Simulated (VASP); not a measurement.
# PPd12 in VASP: notebook, part 2 of 2

VASP 6.6.1. Earlier steps stand in the parts before.

## 5. Single point, PBE

The input, INCAR:

```
SYSTEM = PPd12
ALGO     = Normal         ! electronic algorithm
EDIFF    = 1E-7           ! SCF threshold, eV
ENCUT    = 520            ! plane-wave cutoff, eV
GGA      = PE             ! functional
ISIF     = 2              ! what is computed and relaxed
ISMEAR   = 0              ! smearing method
LASPH    = .True.         ! aspherical terms in the spheres
LCHARG   = .False.        ! write CHGCAR
LREAL    = .False.        ! projectors in reciprocal space
LWAVE    = .False.        ! write WAVECAR
NBANDS   = 74             ! bands
NELM     = 60             ! most SCF steps
PREC     = Accurate       ! precision mode
SIGMA    = 0.15           ! smearing width, eV
```

The input, KPOINTS:

```
k-points
0
Gamma
  4 4 1
  0 0 0
```

The input, POSCAR:

```
PPd12
1.0
    5.5012910000      0.0000000000      0.0000000000
    2.7506450000      4.7642580000      0.0000000000
    0.0000000000      0.0000000000     16.4917850000
Pd P
12 1
Direct
    0.1666667273      0.1666666667      0.0606361895
    0.6666666364      0.1666666667      0.0606361895
    0.1666666364      0.6666666667      0.0606361895
    0.6666667273      0.6666666667      0.0606361895
   -0.1726613029      0.3424927869      0.2039768285
    0.3301692968      0.3424969848      0.2039682788
   -0.1655196936      0.8310588973      0.1999021331
    0.3320769097      0.8358491501      0.1999855079
   -0.0194916570      0.0079244239      0.3366778066
    0.5115650989      0.0079332396      0.3366644666
    0.0068612553      0.4862983911      0.3518440242
    0.4859926209      0.5280413025      0.3594228884
    0.2718277303      0.9564158784      0.4348304929
```

Potentials or basis: VASP PAW PBE potentials, release 64 (Pd, P).

Command:

```sh
$ cat potpaw_PBE.64/Pd/POTCAR potpaw_PBE.64/P/POTCAR > POTCAR
$ mpirun -np 1 vasp_std > vasp.out
```

OUTCAR:

```text
SYSTEM = PPd12
   EDIFF = 1E-7
   ENCUT = 520
   GGA = PE
   ISIF = 2
   ISMEAR = 0
   LASPH = .True.
   LREAL = .False.
   NELM = 60
   PREC = Accurate

 ion  position               nearest neighbor table
   1  0.167  0.167  0.061-   2 2.75   3 2.75   4 2.75   4 2.75   3 2.75   2 2.75   8 2.79   6 2.86
                             5 2.86
   2  0.667  0.167  0.061-   1 2.75   4 2.75   3 2.75   3 2.75   4 2.75   1 2.75   7 2.80   6 2.86
                             5 2.86
[... 1003 lines left out ...]
  energy-cutoff  :      520.00
  volume of cell :      432.24
      direct lattice vectors                 reciprocal lattice vectors
     5.501291000  0.000000000  0.000000000     0.181775514 -0.104948118  0.000000000
     2.750645000  4.764258000  0.000000000     0.000000000  0.209896273  0.000000000
     0.000000000  0.000000000 16.491785000     0.000000000  0.000000000  0.060636250

 POSITION                                       TOTAL-FORCE (eV/Angst)
 -----------------------------------------------------------------------------------
      1.37532      0.79404      1.00000        -0.000081      0.047059      0.077168
      4.12597      0.79404      1.00000         0.000087      0.102034      0.131934
      2.75065      3.17617      1.00000         0.058325     -0.053647     -0.058598
      5.50129      3.17617      1.00000        -0.058265     -0.053762     -0.058323
      5.49351      1.63172      3.36394        -0.004639      0.001459     -0.001331
      2.75844      1.63174      3.36380         0.004702      0.001287     -0.001002
      6.87667      3.95938      3.29674        -0.000222      0.013756      0.031355
      4.12598      3.98220      3.29812         0.000065      0.009022      0.005618
      5.41586      0.03775      5.55242        -0.006477      0.066491     -0.005039
      2.83609      0.03780      5.55220         0.007364      0.066549     -0.005166
      1.37538      2.31685      5.80254        -0.000085      0.099087     -0.137947
      4.12604      2.51572      5.92752        -0.000139      0.000646     -0.026105
      4.12616      4.55661      7.17113        -0.000632     -0.299979      0.047434
 -----------------------------------------------------------------------------------
    total drift:                               -0.000000     -0.000320     -0.000660

  FREE ENERGIE OF THE ION-ELECTRON SYSTEM (eV)
  ---------------------------------------------------
  free  energy   TOTEN  =       -65.0000990746 eV

  energy  without entropy=      -64.7737384446  energy(sigma->0) =      -64.88691876
```

OSZICAR:

```text
N       E                     dE             d eps       ncg     rms          rms(c)
DAV:   1     0.811770715420E+03    0.81177E+03   -0.58015E+04  1480   0.148E+03
DAV:   2    -0.238216670803E+02   -0.83559E+03   -0.79313E+03  1642   0.318E+02
DAV:   3    -0.665556465146E+02   -0.42734E+02   -0.38945E+02  1752   0.645E+01
[... 24 lines left out ...]
DAV:  28    -0.650000952017E+02   -0.90623E-05   -0.62032E-07  1434   0.323E-03    0.122E-03
DAV:  29    -0.650000975786E+02   -0.23770E-05   -0.12931E-07  1104   0.191E-03    0.649E-04
DAV:  30    -0.650000987683E+02   -0.11896E-05   -0.91453E-08  1066   0.977E-04    0.312E-04
DAV:  31    -0.650000990237E+02   -0.25548E-06   -0.21440E-08   956   0.512E-04    0.181E-04
DAV:  32    -0.650000990746E+02   -0.50821E-07   -0.93543E-09   928   0.370E-04
   1 F= -.65000099E+02 E0= -.64886919E+02  d E =-.226361E+00
```

Run time: 8.4 min. Hardware: 1 thread of Intel Xeon 6975P-C (Granite Rapids), shared host; peak memory 0.64 GiB.

Results:

```yaml
Free_energy: -65.0001 eV
Largest_force: 0.304 eV/Å
Band_gap_on_the_k_mesh: zero (an odd number of electrons rules out a gap without spin polarisation)
```

Forces in eV/Å, atoms in the order of the input:
```
Pd   0.000  0.047  0.077
Pd   0.000  0.102  0.132
Pd   0.058 -0.054 -0.059
Pd  -0.058 -0.054 -0.058
Pd  -0.005  0.001 -0.001
Pd   0.005  0.001 -0.001
Pd   0.000  0.014  0.031
Pd   0.000  0.009  0.006
Pd  -0.006  0.066 -0.005
Pd   0.007  0.067 -0.005
Pd   0.000  0.099 -0.138
Pd   0.000  0.001 -0.026
P   -0.001 -0.300  0.047
```

Levels at points of the mesh, in eV from the Fermi level:
```csv
k point,band 60,band 61,band 62,band 63,band 64,band 65,band 66,band 67
"(0.00, 0.00, 0.00)",0.17,0.18,0.35,0.37,0.37,0.42,0.85,1.29
"(0.50, 0.00, 0.00)",-0.35,-0.20,-0.19,-0.17,0.01,0.08,0.70,0.94
"(0.50, 0.50, 0.00)",-0.35,-0.20,-0.19,-0.17,0.01,0.08,0.70,0.94
"(0.00, 0.50, 0.00)",-0.44,-0.23,-0.21,-0.20,0.07,0.08,0.81,1.02
```

Caveat: there is no dipole correction, which matters where the two faces differ.

## 6. Single point, PBE

The input, INCAR:

```
ALGO = Normal ; EDIFF = 1E-6
ENCUT = 520 ; GGA = PE
ISIF = 2 ; ISMEAR = 0
LASPH = True ; LCHARG = True
LELF = True ; LREAL = False
LVHAR = True ; LWAVE = False
NBANDS = 74 ; NELM = 80
PREC = Accurate ; SIGMA = 0.15
```

The input, KPOINTS:

```
k-points
0
Gamma
  4 4 1
```

The input, POSCAR:

```
PPd12
1.0
    5.5012910000      0.0000000000      0.0000000000
    2.7506450000      4.7642580000      0.0000000000
    0.0000000000      0.0000000000     16.4917850000
Pd P
12 1
Direct
    0.1666667273      0.1666666667      0.0606362501
    0.6666666364      0.1666666667      0.0606362501
    0.1666666364      0.6666666667      0.0606362501
    0.6666667273      0.6666666667      0.0606362501
   -0.1721532938      0.3417487046      0.2044825348
    0.3304070696      0.3417505937      0.2044735606
   -0.1644314865      0.8288824829      0.1989570565
    0.3328960298      0.8342109097      0.1995867640
   -0.0170687380     -0.0010499012      0.3354002614
    0.5181080648     -0.0010412954      0.3353875278
    0.0142945392      0.4714383646      0.3568575506
    0.4862142557      0.5276213001      0.3598784486
    0.2506701677      0.9987150150      0.4338889938
```

Potentials or basis: VASP PAW PBE potentials, release 64 (Pd, P).

Command:

```sh
$ cat potpaw_PBE.64/Pd/POTCAR potpaw_PBE.64/P/POTCAR > POTCAR
$ mpirun -np 1 vasp_std > vasp.out
```

Run time: 8 min. Hardware: 1 thread of Intel Xeon 6975P-C (Granite Rapids), shared host; peak memory 0.62 GiB.

Results (log left out):

```yaml
Free_energy: -64.9550 eV
Largest_force: 0.176 eV/Å
Band_gap_on_the_k_mesh: zero (an odd number of electrons rules out a gap without spin polarisation)
```

Forces on the atoms (eV/Å):
```
Pd   0.000  0.066  0.092
Pd   0.000  0.129  0.120
Pd   0.083 -0.091 -0.087
Pd  -0.083 -0.091 -0.086
Pd  -0.007 -0.005  0.019
Pd   0.007 -0.005  0.020
Pd   0.000  0.002  0.020
Pd   0.000 -0.003  0.001
Pd  -0.032  0.002 -0.048
Pd   0.033  0.002 -0.049
Pd   0.000 -0.006 -0.012
Pd  -0.001  0.008 -0.008
P   -0.001 -0.008  0.018
```

Levels at points of the mesh, in eV from the Fermi level:
```tsv
k point	band 61	band 62	band 63	band 64	band 65	band 66
(0.00, 0.00, 0.00)	0.19	0.35	0.36	0.37	0.37	0.89
(0.50, 0.00, 0.00)	-0.21	-0.19	-0.17	0.01	0.06	0.68
(0.50, 0.50, 0.00)	-0.21	-0.19	-0.17	0.01	0.06	0.68
(0.00, 0.50, 0.00)	-0.23	-0.22	-0.20	0.06	0.08	0.81
```

Caveat: there is no dipole correction, which matters where the two faces differ.

## 7. The runs side by side

| cell | gap on the mesh (eV) | largest force (eV/Å) |
| --- | --- | --- |
| as given, atomic positions A | none | 0.40 |
| as given, atomic positions B | none | 0.15 |
| as given, atomic positions C | none | 0.44 |
| as given, atomic positions D | none | 0.30 |
| as given, atomic positions E | none | 0.18 |

Alike in all rows: task single point; level PBE; potentials or basis VASP PAW PBE potentials, release 64 (Pd, P); no spin polarisation; k mesh 4 × 4 × 1; cutoff (eV) 520; smearing gaussian 0.15 eV.

Caveats: there is no dipole correction, which matters where the two faces differ.

Absolute energies hang on the potentials; compare differences alone.
